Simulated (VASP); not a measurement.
# BiN: band edges, masses and strain, part 2 of 3

Aim: the gap of BiN, the masses at its band edges and their response to strain. The cell is generated by rule, not measured, and may not be a known phase.

VASP 6.6.1, plane waves and PAW; the level of theory is named at each step.

So far. Step 3 (Bands on a dense mesh): At 19.5 GPa the cell is away from the equilibrium volume of this level: left free, it would expand.

The structure was built from a prototype and need not be the compound's stable phase.

## 4. Bands with spin-orbit coupling

This step: PBEsol, spin-orbit coupling; plane waves and PAW (Bi_d, N); invented cell (VASP 6.6.1).

Spin-orbit coupling can split and shift the band edges, more so for heavy elements, so the bands are solved again with spinors.

The input, INCAR:

```
SYSTEM = BiN
PREC = Accurate
ENCUT = 520
EDIFF = 1E-06
NELM = 100
ISMEAR = 0
SIGMA = 0.02
LREAL = .FALSE.
ALGO = Normal
GGA = PS
LNONCOLLINEAR = .TRUE.
MAGMOM = 0 0 0 0 0 0
NBANDS = 32
GGA_COMPAT = .FALSE.
LASPH = .TRUE.
LSORBIT = .TRUE.
LORBIT = 11
LWAVE = .FALSE.
LCHARG = .FALSE.
KPAR = 4
ISIF = 2
```

The input, POSCAR:

```
BiN
1.0
    3.0189600000      0.0000000000      0.0000000000
    0.0000000000      3.0189600000      0.0000000000
    0.0000000000      0.0000000000      3.0189600000
Bi N
1 1
Direct
    0.0000000000      0.0000000000      0.0000000000
    0.5000000000      0.5000000000      0.5000000000
```

The input, KPOINTS:

```
Automatic mesh
0
Gamma
10 10 10
0 0 0
```

The input, KPOINTS_OPT:

```
Line mode
16
Line-mode
Reciprocal
  0.00000000   0.00000000   0.00000000 GAMMA
  0.00000000   0.50000000   0.00000000 X

  0.00000000   0.50000000   0.00000000 X
  0.50000000   0.50000000   0.00000000 M

  0.50000000   0.50000000   0.00000000 M
  0.00000000   0.00000000   0.00000000 GAMMA

  0.00000000   0.00000000   0.00000000 GAMMA
  0.50000000   0.50000000   0.50000000 R

  0.50000000   0.50000000   0.50000000 R
  0.00000000   0.50000000   0.00000000 X

  0.50000000   0.50000000   0.00000000 M
  0.50000000   0.50000000   0.50000000 R
```

The projector-augmented-wave data sets are Bi_d and N (PBE family, release 64).

Started as:

```
> mpirun -np 4 vasp_ncl
```

What it wrote:

```text
[... set-up lines as in an earlier step ...]
 entering main loop
       N       E                     dE             d eps       ncg     rms          rms(c)
DAV:   1     0.229490597639E+03    0.22949E+03   -0.99768E+03  3680   0.168E+03
DAV:   2     0.147106287249E+02   -0.21478E+03   -0.20498E+03  3760   0.490E+02
DAV:   3    -0.114001891768E+02   -0.26111E+02   -0.25403E+02  4256   0.160E+02
DAV:   4    -0.124663665388E+02   -0.10662E+01   -0.10641E+01  4112   0.331E+01
DAV:   5    -0.125080174888E+02   -0.41651E-01   -0.41632E-01  5416   0.635E+00    0.713E+00
DAV:   6    -0.111020753587E+02    0.14059E+01   -0.81174E+00  5072   0.239E+01    0.362E+00
DAV:   7    -0.108915366151E+02    0.21054E+00   -0.98833E-01  4448   0.822E+00    0.154E+00
DAV:   8    -0.109337459715E+02   -0.42209E-01   -0.44172E-01  4064   0.457E+00    0.213E+00
DAV:   9    -0.108755398837E+02    0.58206E-01   -0.14272E-01  4432   0.288E+00    0.397E-01
DAV:  10    -0.108766443051E+02   -0.11044E-02   -0.11370E-02  4128   0.739E-01    0.235E-01
DAV:  11    -0.108765815542E+02    0.62751E-04   -0.25230E-04  4880   0.144E-01    0.137E-01
DAV:  12    -0.108765162590E+02    0.65295E-04   -0.82456E-05  4112   0.634E-02    0.590E-02
DAV:  13    -0.108765032085E+02    0.13050E-04   -0.10442E-05  4112   0.255E-02    0.318E-02
DAV:  14    -0.108764993475E+02    0.38611E-05   -0.30203E-06  3752   0.135E-02    0.203E-02
DAV:  15    -0.108764976621E+02    0.16853E-05   -0.19531E-06  3496   0.996E-03    0.856E-03
DAV:  16    -0.108764975925E+02    0.69636E-07   -0.79373E-07  2544   0.595E-03
   1 F= -.10876498E+02 E0= -.10876194E+02  d E =-.607156E-03  mag=    -0.0000    -0.0000    -0.0000
 Start KPOINTS_OPT (optional k-point list driver)
k-point batch [1-56\96]
       N       E                     dE             ncg
DAV:   1     0.973857958748E+04   -0.13370E+05     3728
DAV:   2    -0.235819055267E+04   -0.12097E+05     3688
DAV:   3    -0.386032369749E+04   -0.15021E+04     4304
DAV:   4    -0.392167800971E+04   -0.61354E+02     4216
DAV:   5    -0.392404796946E+04   -0.23700E+01     5592
DAV:   6    -0.392407366896E+04   -0.25699E-01     4416
DAV:   7    -0.392407432995E+04   -0.66099E-03     5592
DAV:   8    -0.392407433682E+04   -0.68720E-05     4184
DAV:   9    -0.392407433703E+04   -0.21270E-06     3008
k-point batch [57-96\96]
       N       E                     dE             ncg
DAV:   1     0.881922751871E+04   -0.28750E+05     2672
DAV:   2     0.665597513768E+03   -0.81536E+04     2704
DAV:   3    -0.273258176011E+03   -0.93886E+03     3096
DAV:   4    -0.310192320530E+03   -0.36934E+02     2872
DAV:   5    -0.311660450613E+03   -0.14681E+01     3840
DAV:   6    -0.311676736252E+03   -0.16286E-01     2984
DAV:   7    -0.311677222190E+03   -0.48594E-03     3880
DAV:   8    -0.311677226139E+03   -0.39490E-05     2496
DAV:   9    -0.311677226314E+03   -0.17526E-06     1808
```

Run time: 31 s. Hardware: 4 MPI ranks of AMD EPYC 9R45, shared host; peak memory 1.1 GiB.

From OUTCAR (step 4):

```text
The static configuration has the point symmetry O_h .

 Found     56 irreducible k-points:

   k-points           NKPTS =     56   k-points in BZ     NKDIM =     56   number of bands    NBANDS=     32

   NELECT =      20.0000    total number of electrons

 E-fermi :  11.2548

 k-point     1 :       0.0000    0.0000    0.0000
  band No.  band energies     occupation
    ...
     16       8.3851      1.00000
     17       9.0140      1.00000
     18       9.0140      1.00000
     19       9.0140      1.00000
     20       9.0140      1.00000
     21      17.7227      0.00000
     22      17.7227      0.00000
     23      18.9140      0.00000
     24      18.9140      0.00000
     25      18.9140      0.00000
    ...

 k-point     2 :       0.1000    0.0000    0.0000
  band No.  band energies     occupation
    ...
     16       8.4857      1.00000
     17       9.0771      1.00000
     18       9.0771      1.00000
     19       9.1405      1.00000
     20       9.1405      1.00000
     21      16.9975      0.00000
     22      16.9975      0.00000
     23      18.8448      0.00000
     24      18.8448      0.00000
     25      18.9883      0.00000
    ...

  Total        3.3929007      3.3929007      3.3929007     -0.0000000     -0.0000000      0.0000000
  in kB      197.5648386    197.5648386    197.5648386     -0.0000000     -0.0000000      0.0000000
  external PRESSURE =     197.5648386 kB  Pullay stress =       0.0000000 kB

 POSITION                                       TOTAL-FORCE (eV/Angst)
 -----------------------------------------------------------------------------------
      0.00000      0.00000      0.00000         0.000000      0.000000      0.000000
      1.50948      1.50948      1.50948         0.000000      0.000000      0.000000
 -----------------------------------------------------------------------------------
    total drift:                                0.000000     -0.000000     -0.000000

  FREE ENERGIE OF THE ION-ELECTRON SYSTEM (eV)
  ---------------------------------------------------
  free  energy   TOTEN  =       -10.8764975925 eV

  energy  without entropy=      -10.8758904368  energy(sigma->0) =      -10.87619401

 Spin-Orbit-Coupling matrix elements
 Ion:    1  E_soc:     -1.3027138
 Ion:    2  E_soc:     -0.0003468

 total charge
# of ion       s       p       d       tot
------------------------------------------
    1        1.606   1.137  10.033  12.776
    2        1.310   2.220   0.000   3.530
--------------------------------------------------
tot          2.916   3.357  10.033  16.306

 magnetization (x)
# of ion       s       p       d       tot
------------------------------------------
    1       -0.000   0.000  -0.000  -0.000
    2        0.000   0.000   0.000   0.000
--------------------------------------------------
tot         -0.000   0.000  -0.000   0.000

 magnetization (y)
# of ion       s       p       d       tot
------------------------------------------
    1        0.000  -0.000  -0.000   0.000
    2        0.000  -0.000   0.000  -0.000
--------------------------------------------------
tot          0.000  -0.000  -0.000   0.000

 magnetization (z)
# of ion       s       p       d       tot
------------------------------------------
    1       -0.000   0.000  -0.000  -0.000
    2        0.000   0.000   0.000   0.000
--------------------------------------------------
tot         -0.000   0.000  -0.000  -0.000

[... 7 parts as in an earlier step ...]

[... 5 further parts left out ...]
```

LASPH is switched on together with spin-orbit coupling, so the change from the scalar run holds both.

Numbers from this step:

| Quantity | Value |
| --- | --- |
| SCF cycles | 16 |
| bands | 32 |
| irreducible k-points | 56 |
| free energy (TOTEN) | -10.88 eV |
| energy at zero smearing | -10.88 eV |
| Fermi energy | 11.25 eV |
| pressure | 19.76 GPa |

The spin moment in the PAW sphere vanishes on all atoms.

On-site spin-orbit energy by atom:

```
atom  on-site spin-orbit energy (eV)
 Bi1                           -1.30
  N2                            0.00
```

The electronic bands at the labelled points (eV, zero at the Fermi level; # counts the bands kept):

```
          point     #7     #8     #9    #10    #11    #12    #13    #14
              Γ  -2.24  -2.24   6.47   6.47   7.66   7.66   7.66   7.66
0.47 of the way  -1.61  -1.61   3.79   3.79   6.67   6.67   8.06   8.06
              X  -0.64  -0.64   0.77   0.77   4.82   4.82   6.68   6.68
0.53 of the way  -0.63  -0.63   2.37   2.37   4.52   4.52   7.43   7.43
              M  -0.60  -0.60   3.47   3.47   4.62   4.62   9.31   9.31
0.47 of the way  -0.33  -0.33   1.67   1.67   4.99   4.99   7.47   7.47
              Γ  -2.24  -2.24   6.47   6.47   7.66   7.66   7.66   7.66
0.47 of the way  -0.30  -0.30   2.75   2.75   4.35   4.35   5.09   5.09
              R  -3.10  -3.10  -2.98  -2.98  -1.43  -1.43  -1.43  -1.43
0.47 of the way  -2.21  -2.21   0.13   0.13   2.50   2.50   5.68   5.68
              X  -0.64  -0.64   0.77   0.77   4.82   4.82   6.68   6.68
      jump to M  -0.60  -0.60   3.47   3.47   4.62   4.62   9.31   9.31
0.47 of the way  -1.84  -1.84   1.06   1.06   2.34   2.34   3.61   3.61
              R  -3.10  -3.10  -2.98  -2.98  -1.43  -1.43  -1.43  -1.43
```

Of the projections kept (Bi, N), the largest for each band there; the rest of the weight can lie on other orbitals:

```
point      #7      #8       #9      #10      #11      #12      #13      #14
    Γ  N 0.78  N 0.78  Bi 0.61  Bi 0.61  Bi 1.00  Bi 1.00  Bi 1.00  Bi 1.00
    X  N 0.94  N 0.94   N 0.74   N 0.74  Bi 0.99  Bi 0.99  Bi 1.00  Bi 1.00
    M  N 1.00  N 1.00   N 0.60   N 0.60   N 0.55   N 0.55  Bi 0.98  Bi 0.98
    Γ  N 0.78  N 0.78  Bi 0.61  Bi 0.61  Bi 1.00  Bi 1.00  Bi 1.00  Bi 1.00
    R  N 0.84  N 0.84   N 0.84   N 0.84  Bi 1.00  Bi 1.00  Bi 1.00  Bi 1.00
    X  N 0.94  N 0.94   N 0.74   N 0.74  Bi 0.99  Bi 0.99  Bi 1.00  Bi 1.00
```

## 5. Orbitals for bands with HSE06

This step: PBE; plane waves and PAW (Bi_d, N); invented cell (VASP 6.6.1).

The hybrid starts from PBE orbitals, which saves many expensive cycles.

The input, INCAR:

```
SYSTEM = BiN
PREC = Accurate
ENCUT = 520
EDIFF = 1E-05
NELM = 100
ISMEAR = 0
SIGMA = 0.02
LREAL = .FALSE.
ALGO = Normal
GGA = PE
NBANDS = 16
LORBIT = 11
LWAVE = .TRUE.
LCHARG = .FALSE.
KPAR = 4
```

POSCAR is that of step 4.

The input, KPOINTS:

```
Automatic mesh
0
Gamma
6 6 6
0 0 0
```

Started as:

```
> mpirun -np 4 vasp_std
```

What it wrote:

```text
[banner, memory and clock lines left out]
running    4 mpi-ranks, on    1 nodes
 distrk:  each k-point on    1 cores,    4 groups
 distr:  one band on    1 cores,    1 groups

 POSCAR found type information on POSCAR BiN
 POSCAR found :  2 types and       2 ions
 LDA part: xc-table for (Slater+PW92), standard interpolation
 POSCAR, INCAR and KPOINTS ok, starting setup
 FFT: planning ... GRIDC
 FFT: planning ... GRID_SOFT
 FFT: planning ... GRID
 WAVECAR not read
 entering main loop
       N       E                     dE             d eps       ncg     rms          rms(c)
DAV:   1     0.160468647243E+03    0.16047E+03   -0.10904E+04   640   0.164E+03
DAV:   2    -0.169836030253E+01   -0.16217E+03   -0.15725E+03   760   0.407E+02
DAV:   3    -0.110870824088E+02   -0.93887E+01   -0.91592E+01   760   0.952E+01
DAV:   4    -0.112628042912E+02   -0.17572E+00   -0.17570E+00   856   0.139E+01
DAV:   5    -0.112686922151E+02   -0.58879E-02   -0.58879E-02   848   0.223E+00    0.817E+00
DAV:   6    -0.946264475507E+01    0.18060E+01   -0.14636E+01   960   0.262E+01    0.423E+00
DAV:   7    -0.918550980139E+01    0.27713E+00   -0.14862E+00   784   0.808E+00    0.148E+00
DAV:   8    -0.919574950764E+01   -0.10240E-01   -0.23021E-01   752   0.391E+00    0.178E+00
DAV:   9    -0.917170514946E+01    0.24044E-01   -0.34037E-02   768   0.151E+00    0.244E-01
DAV:  10    -0.917168989391E+01    0.15256E-04   -0.90665E-04   848   0.221E-01    0.123E-01
DAV:  11    -0.917171943918E+01   -0.29545E-04   -0.76173E-05   848   0.840E-02    0.607E-02
DAV:  12    -0.917170408786E+01    0.15351E-04   -0.35785E-05   736   0.439E-02    0.341E-03
DAV:  13    -0.917170358498E+01    0.50288E-06   -0.58895E-07   408   0.698E-03
   1 F= -.91717036E+01 E0= -.91711643E+01  d E =-.107864E-02
 writing wavefunctions
```

Run time: 2 s. Hardware: 4 MPI ranks; peak memory 0.44 GiB.

Parts of OUTCAR (step 5):

```text
   k-points           NKPTS =     20   k-points in BZ     NKDIM =     20   number of bands    NBANDS=     16

   NELECT =      20.0000    total number of electrons

 E-fermi :  11.5802

 k-point     1 :       0.0000    0.0000    0.0000
  band No.  band energies     occupation
    ...
      6      -6.2329      2.00000
      7       3.6917      2.00000
      8       9.1490      2.00000
      9       9.1490      2.00000
     10       9.1490      2.00000
     11      19.1357      0.00000
     12      19.1357      0.00000
     13      19.9443      0.00000
     14      19.9443      0.00000
     15      19.9443      0.00000
    ...

  Total        4.5618599      4.5618599      4.5618599      0.0000000     -0.0000000      0.0000000
  in kB      265.6320334    265.6320334    265.6320334      0.0000000     -0.0000000      0.0000000
  external PRESSURE =     265.6320334 kB  Pullay stress =       0.0000000 kB

  FREE ENERGIE OF THE ION-ELECTRON SYSTEM (eV)
  ---------------------------------------------------
  free  energy   TOTEN  =        -9.1717035850 eV

  energy  without entropy=       -9.1706249413  energy(sigma->0) =       -9.17116426

[... 7 parts as in an earlier step ...]

[... 10 further parts left out ...]
```

The k-mesh is coarse for a metal.

Numbers from this step:

```
SCF cycles              : 13
bands                   : 16
irreducible k-points    : 20
free energy (TOTEN)     : -9.172 eV
energy at zero smearing : -9.171 eV
Fermi energy            : 11.58 eV
pressure                : 26.56 GPa
```

The run ends at a pressure of 26.56 GPa.

(Part 2 of 3 ends here.)

[Lines on the potential files, build, host, timing and source positions are cut from VASP's logs without a mark.]

[Logs are printed without paths, hosts, clocks, repeated set-up lines and the standing remarks that a program may print on its own settings, such as how far it seeks lower states.]

[Hosts, paths, dates, database ids (printed as entryN), source tags and the programs' standing remarks are cut or masked in the printed files.]

[In band tables of VASP the shares of atoms and orbitals are scaled to a sum of 1 inside the atoms' spheres.]
